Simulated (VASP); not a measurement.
VASP runs on ScGa₃ (space group Pm-3m) share one base input (PBEsol GGA, plane waves, VASP's PBE PAW potentials (set 64)) and change the settings named in each case.

### INCAR
```
SYSTEM = ScGa3
PREC = Accurate
ENCUT = 300
EDIFF = 1E-6
NELM = 100
ALGO = Normal
LREAL = .FALSE.
LASPH = .TRUE.
ISMEAR = -1
SIGMA = 0.136
GGA = PS
LMAXMIX = 4
LWAVE = .FALSE.
LCHARG = .FALSE.
ISIF = 2
```

### POSCAR
```
ScGa3
1.0
  4.0817600000   0.0000000000   0.0000000000
  0.0000000000   4.0817600000   0.0000000000
  0.0000000000   0.0000000000   4.0817600000
Sc Ga
1 3
Direct
  0.0000000000   0.0000000000   0.0000000000
  0.5000000000   0.5000000000   0.0000000000
  0.0000000000   0.5000000000   0.5000000000
  0.5000000000   0.0000000000   0.5000000000
```

### KPOINTS
```
Automatic
0
gamma
  11 11 11
0 0 0
```

POTCAR, in this order: Sc_sv Ga_d (PBE.64 set). Program: vasp_std.

```json
[
 {"change": "base run", "E(σ→0) (eV/atom)": "-4.7135", "pressure (GPa)": "-2.01", "−TS (eV)": "-0.0915"},
 {"change": "GGA removed, POTCAR Sc_sv Ga_d (LDA.64 set)", "E(σ→0) (eV/atom)": "-4.9431", "pressure (GPa)": "-4.97", "−TS (eV)": "-0.0927"},
 {"change": "GGA_COMPAT = .FALSE., LNONCOLLINEAR = .TRUE., LSORBIT = .TRUE., MAGMOM = 0.0 0.0 0.0 0.0 0.0 0.0 0.0 0.0 0.0 0.0 0.0 0.0, program vasp_ncl", "E(σ→0) (eV/atom)": "-4.7188", "pressure (GPa)": "-2.14", "−TS (eV)": "-0.0916"},
 {"change": "KPOINTS 5×5×5 Γ-centred mesh", "E(σ→0) (eV/atom)": "-4.7179", "pressure (GPa)": "-2.08", "−TS (eV)": "-0.0922"}
]
```
 Energies of different potentials or functionals have different zeros.  At 300 eV the pressure can carry a Pulay error.

Left out are runs that ran out of time, are held back, or changed the cell or the kind of run, fixed moments of cells without a moment, rows past the twelfth, gaps on odd meshes, pressures of charged cells and columns that move by less than the noise.

The structure comes from a computed database's ScGa3 entry; how it stands against other phases isn't given here. The cell was not relaxed at this level.
